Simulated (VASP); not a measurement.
# LuBi (P6_3/mmc) in VASP: single point with PBEsol

Aim: the single point of LuBi with PBEsol.

Program: VASP 6.6.1. These are calculated values, not measurements. Logs are shortened: lines on timing, memory, paths and dates and some standing lists are left out, and cuts for length are marked.

### Step 1. The crystal as given

Symmetry: P6_3/mmc, No. 194, hexagonal system. The conventional cell has a = 4.399 Å, b = 4.399 Å, c = 7.324 Å, α = 90.00°, β = 90.00°, γ = 120.00°. Lu (site symmetry -3m) has 6 Bi at 3.13 Å as nearest neighbours. Bi (site symmetry -6m2) is surrounded by 6 Lu at 3.13 Å.

The cell comes from a database or a generator and needn't be the stable form of this composition.

### Step 2. Single point, PBEsol

The input, INCAR:

```
PREC = Accurate
ENCUT = 520
EDIFF = 1E-6
ISMEAR = 0
SIGMA = 0.05
LREAL = False
LASPH = True
NELM = 100
ALGO = Fast
ISIF = 2
LWAVE = False
LCHARG = True
GGA = PS
LELF = True
LVHAR = True
NBANDS = 48
```

The input, KPOINTS:

```
regular mesh
0
Gamma
  8 8 6
```

The input, POSCAR:

```
LuBi
1.0
    4.3990688645      0.0000000000      0.0000000000
   -2.1995344322      3.8097053896      0.0000000000
    0.0000000000      0.0000000000      7.3238471321
Lu Bi
2 2
Direct
    0.0000000000      0.0000000000      0.0000000000
    0.0000000000      0.0000000000      0.5000000000
    0.3333333333      0.6666666667      0.2500000000
    0.6666666667      0.3333333333      0.7500000000
```

Potentials or basis: VASP PAW PBE potentials, release 64 (Lu, Bi_d).

Started as:

```
cat potpaw_PBE.64/Lu/POTCAR potpaw_PBE.64/Bi_d/POTCAR > POTCAR
mpirun -np 1 vasp_std > vasp.out
```

OUTCAR:

```text
PREC = Accurate
   ENCUT = 520
   EDIFF = 1E-6
   ISMEAR = 0
   LREAL = False
   LASPH = True
   NELM = 100
   ISIF = 2
   GGA = PS

 ion  position               nearest neighbor table
   1  0.000  0.000  0.000-   3 3.13   4 3.13   3 3.13   4 3.13   4 3.13   3 3.13   2 3.66   2 3.66

   2  0.000  0.000  0.500-   3 3.13   4 3.13   3 3.13   4 3.13   4 3.13   3 3.13   1 3.66   1 3.66

   3  0.333  0.667  0.250-   1 3.13   2 3.13   1 3.13   2 3.13   1 3.13   2 3.13
   4  0.667  0.333  0.750-   1 3.13   2 3.13   1 3.13   2 3.13   1 3.13   2 3.13

  LATTYP: Found a hexagonal cell.
 ALAT       =     4.3990688645
 C/A-ratio  =     1.6648630330

  Lattice vectors:

 A1 = (   4.3990688645,   0.0000000000,   0.0000000000)
 A2 = (  -2.1995344322,   3.8097053896,   0.0000000000)
 A3 = (   0.0000000000,   0.0000000000,   7.3238471321)

Analysis of symmetry for initial positions (statically):
=====================================================================
 Subroutine PRICEL returns:
 Original cell was already a primitive cell.

 Routine SETGRP: Setting up the symmetry group for a
 hexagonal supercell.

 Subroutine GETGRP returns: Found 24 space group operations
 (whereof 12 operations were pure point group operations)
 out of a pool of 24 trial point group operations.

The static configuration has the point symmetry D_3d.
 The point group associated with its full space group is D_6h.

Analysis of symmetry for dynamics (positions and initial velocities):
=====================================================================
 Subroutine PRICEL returns:
 Original cell was already a primitive cell.

 Routine SETGRP: Setting up the symmetry group for a
 hexagonal supercell.

 Subroutine GETGRP returns: Found 24 space group operations
 (whereof 12 operations were pure point group operations)
 out of a pool of 24 trial point group operations.

The dynamic configuration has the point symmetry D_3d.
 The point group associated with its full space group is D_6h.

 Subroutine INISYM returns: Found 24 space group operations
 (whereof 12 operations are pure point group operations),
 and found     1 'primitive' translations

----------------------------------------------------------------------------------------

                                     Primitive cell

  volume of cell :     122.7415

  direct lattice vectors                    reciprocal lattice vectors
     4.399068865  0.000000000  0.000000000     0.227320833  0.131243744  0.000000000
    -2.199534432  3.809705390  0.000000000     0.000000000  0.262487489  0.000000000
     0.000000000  0.000000000  7.323847132     0.000000000  0.000000000  0.136540261

  length of vectors
     4.399068865  4.399068864  7.323847132     0.262487489  0.262487489  0.136540261

  position of ions in fractional coordinates (direct lattice)
     0.000000000  0.000000000  0.000000000
     0.000000000  0.000000000  0.500000000
     0.333333333  0.666666667  0.250000000
     0.666666667  0.333333333  0.750000000

  ion indices of the primitive-cell ions
   primitive index   ion index
                 1           1
                 2           2
                 3           3
                 4           4

----------------------------------------------------------------------------------------

 KPOINTS: regular mesh

Automatic generation of k-mesh.
 Grid dimensions read from file:
 generate k-points for:    8    8    6

 Generating k-lattice:

  Cartesian coordinates                     Fractional coordinates (reciprocal lattice)
     0.028415104  0.016405468  0.000000000     0.125000000  0.000000000  0.000000000
     0.000000000  0.032810936  0.000000000     0.000000000  0.125000000  0.000000000
     0.000000000  0.000000000  0.022756710     0.000000000  0.000000000  0.166666667

  Length of vectors
     0.032810936  0.032810936  0.022756710

  Shift w.r.t. Gamma in fractional coordinates (k-lattice)
     0.000000000  0.000000000  0.000000000

 Subroutine IBZKPT returns following result:
 ===========================================

 Found     40 irreducible k-points:

 Following reciprocal coordinates:
            Coordinates               Weight
  0.000000  0.000000  0.000000      1.000000
  0.125000  0.000000  0.000000      6.000000
  0.250000  0.000000  0.000000      6.000000
  0.375000  0.000000  0.000000      6.000000
  0.500000  0.000000  0.000000      3.000000
  0.125000  0.125000  0.000000      6.000000
[... 16 lines left out ...]
  0.250000  0.000000  0.333333     12.000000
  0.375000  0.000000  0.333333     12.000000
 [... further k-points ...]
   k-points           NKPTS =     40   k-points in BZ     NKDIM =     40   number of bands    NBANDS=     48
   number of dos      NEDOS =    301   number of ions     NIONS =      4
   total plane-waves  NPLWV =  69984
   dimension x,y,z NGX =    36 NGY =   36 NGZ =   54
   dimension x,y,z NGXF=    72 NGYF=   72 NGZF=  108
   ions per type =               2   2
   NGX,Y,Z   is equivalent  to a cutoff of  13.60, 13.60, 12.26 a.u.
   NGXF,Y,Z  is equivalent  to a cutoff of  27.21, 27.21, 24.52 a.u.
 SYSTEM =  unknown system
   PREC   = accura    normal or accurate (medium, high low for compatibility)
   ISTART =      0    job   : 0-new  1-cont  2-samecut
   ICHARG =      2    charge: 1-file 2-atom 10-const
   ISPIN  =      1    spin polarized calculation?
   LNONCOLLINEAR =      F non collinear calculations
   LSORBIT =      F    spin-orbit coupling
   LASPH  =      T    aspherical Exc in radial PAW
   ENCUT  =  520.0 eV  38.22 Ry    6.18 a.u.   8.18  8.18 13.62*2*pi/ulx,y,z
   NELM   =    100;   NELMIN=  2; NELMDL= -5     # of ELM steps
   EDIFF  = 0.1E-05   stopping-criterion for ELM
   LREAL  =      F    real-space projection
   EDIFFG = 0.1E-04   stopping-criterion for IOM
   NSW    =      0    number of steps for IOM
   IBRION =     -1    ionic relax: 0-MD 1-quasi-New 2-CG
   NFREE  =      0    steps in history (QN), initial steepest desc. (CG)
   ISIF   =      2    stress and relaxation
   ISYM   =      2    0-nonsym 1-usesym 2-fastsym
   POTIM  = 0.5000    time-step for ionic-motion
   TEBEG  =    0.0;   TEEND  =   0.0 temperature during run
   PSTRESS=    0.0 pullay stress
   NELECT =      80.0000    total number of electrons
   NUPDOWN=      -1.0000    fix difference up-down
   EMIN   =  10.00;   EMAX   =-10.00  energy-range for DOS
   EFERMI =   0.00;   METHOD = LEGACY
   ISMEAR =     0;   SIGMA  =   0.05  broadening in eV -4-tet -1-fermi 0-gaus
   EFERMI_NEDOS =   21; number of points for ismear=-14 and -15
   IALGO  =     68    algorithm
   IMIX   =      4    mixing-type and parameters
     AMIX     =   0.40;   BMIX     =  1.00
     AMIX_MAG =   1.60;   BMIX_MAG =  1.00
  volume/ion in A,a.u.               =      30.69       207.08
  Fermi-wavevector in a.u.,A,eV,Ry     =   1.419409  2.682295 27.411972  2.014723
  Thomas-Fermi vector in A             =   2.540433
   LORBIT       =      0    0 simple, 1 ext, 2 COOP (PROOUT), +10 PAW based schemes
   GGA     = PS    functional components
   LHFCALC =     F    Hartree Fock is set to
   AEXX    =    0.0000 exact exchange contribution
   IVDW    =     0    specifies the selected vdW correction
   LEPSILON=     F    determine dielectric tensor
   LRPA    =     F    only Hartree local field effects (RPA)
 non-spin polarized calculation
 RMM-DIIS sequential band-by-band and
 Gauss-broadening in eV      SIGMA  =   0.05
  energy-cutoff  :      520.00
  volume of cell :      122.74
 maximum number of plane-waves:      3333
 NGX is ok and might be reduce to    36
   NGX = 17   NGY = 17   NGZ = 27

 number of electron      80.0000007 magnetization

 Free energy of the ion-electron system (eV)
  ---------------------------------------------------
  ext. energy  EPLUGINS =         0.00000000
  ---------------------------------------------------
  free energy    TOTEN  =       -21.45085782 eV

  energy without entropy =      -21.44867512  energy(sigma->0) =      -21.44976647

 E-fermi :   4.6943     XC(G=0): -10.3586

 val. band max:        4.6913260700   @ k =   0.3750   0.0000   0.1667
 cond. band min:       4.7021758109   @ k =   0.1250   0.0000   0.1667
 fundamental gap:      0.0108497409
 Fermi energy:         4.6943198971

 k-point     1 :       0.0000    0.0000    0.0000
  band No.  band energies     occupation
      1     -52.1018      2.00000
      2     -52.0975      2.00000
      3     -22.7925      2.00000
      4     -22.7806      2.00000
      5     -22.7806      2.00000
      6     -22.7656      2.00000
[... 40 lines left out ...]
     47       7.8019      0.00000
     48       8.1160      0.00000

 k-point     2 :       0.1250    0.0000    0.0000
  band No.  band energies     occupation
      1     -52.1017      2.00000
      2     -52.0974      2.00000
      3     -22.7915      2.00000
      4     -22.7852      2.00000
      5     -22.7813      2.00000
      6     -22.7694      2.00000
[... 40 lines left out ...]
     47       8.1295      0.00000
     48       8.3259      0.00000

 k-point     3 :       0.2500    0.0000    0.0000
  band No.  band energies     occupation
      1     -52.1016      2.00000
      2     -52.0973      2.00000
      3     -22.7968      2.00000
      4     -22.7890      2.00000
      5     -22.7831      2.00000
      6     -22.7785      2.00000
[... 40 lines left out ...]
     47       8.6122      0.00000
     48       9.2138      0.00000

 k-point     4 :       0.3750    0.0000    0.0000
  band No.  band energies     occupation
      1     -52.1014      2.00000
      2     -52.0971      2.00000
      3     -22.8081      2.00000
      4     -22.7875      2.00000
      5     -22.7865      2.00000
      6     -22.7849      2.00000
[... 958 lines left out ...]
     47       7.6663      0.00000
     48       8.7780      0.00000

 k-point    23 :       0.2500    0.0000    0.3333
  band No.  band energies     occupation
      1     -52.1005      2.00000
      2     -52.0983      2.00000
      3     -22.7921      2.00000
      4     -22.7831      2.00000
      5     -22.7800      2.00000
      6     -22.7739      2.00000
[... 40 lines left out ...]
     47       8.0233      0.00000
     48       8.9945      0.00000

 k-point    24 :       0.3750    0.0000    0.3333
  band No.  band energies     occupation
      1     -52.1003      2.00000
      2     -52.0982      2.00000
      3     -22.8029      2.00000
      4     -22.7927      2.00000
      5     -22.7823      2.00000
      6     -22.7772      2.00000
[... 40 lines left out ...]
     47       8.2009      0.00000
     48       8.6711      0.00000

 [... further k-points ...]

------------------------ aborting loop because EDIFF is reached ----------------------------------------

  FORCE on cell =-STRESS in cart. coord.  units (eV):
  Direction    XX          YY          ZZ          XY          YZ          ZX
  --------------------------------------------------------------------------------------
  -------------------------------------------------------------------------------------
  Total       -1.6677564     -1.6677564     -1.6260137     -0.0000000      0.0000000      0.0000000
  in kB      -21.7696658    -21.7696658    -21.2247876     -0.0000000      0.0000000      0.0000000
  external PRESSURE =     -21.5880397 kB  Pullay stress =       0.0000000 kB

 VOLUME and BASIS-vectors are now :
 -----------------------------------------------------------------------------
  energy-cutoff  :      520.00
  volume of cell :      122.74
      direct lattice vectors                 reciprocal lattice vectors
     4.399068865  0.000000000  0.000000000     0.227320833  0.131243744  0.000000000
    -2.199534432  3.809705390  0.000000000     0.000000000  0.262487489  0.000000000
     0.000000000  0.000000000  7.323847132     0.000000000  0.000000000  0.136540261

 POSITION                                       TOTAL-FORCE (eV/Angst)
 -----------------------------------------------------------------------------------
      0.00000      0.00000      0.00000        -0.000000      0.000000     -0.000000
      0.00000      0.00000      3.66192        -0.000000      0.000000     -0.000000
     -0.00000      2.53980      1.83096        -0.000000      0.000000     -0.000000
      2.19953      1.26990      5.49289         0.000000     -0.000000      0.000000
 -----------------------------------------------------------------------------------
    total drift:                               -0.000000      0.000000      0.000000

  FREE ENERGIE OF THE ION-ELECTRON SYSTEM (eV)
  ---------------------------------------------------
  free  energy   TOTEN  =       -21.4508578240 eV

  energy  without entropy=      -21.4486751189  energy(sigma->0) =      -21.44976647
```

Run time: 21 min. Hardware: 1 thread of Intel Xeon Platinum 8375C at 2.90GHz (Ice Lake), shared host; peak memory 0.38 GiB.

What came out:

| Quantity | Value |
| --- | --- |
| Free energy | -21.4509 eV |
| Pressure | -2.2 GPa |
| Band gap on the k mesh | none (metal or under the smearing width) |

Caveat: the PAW data sets were made with another functional, which shifts forces and pressure a little; spin-orbit coupling is left out, which moves the levels of the heavy elements.
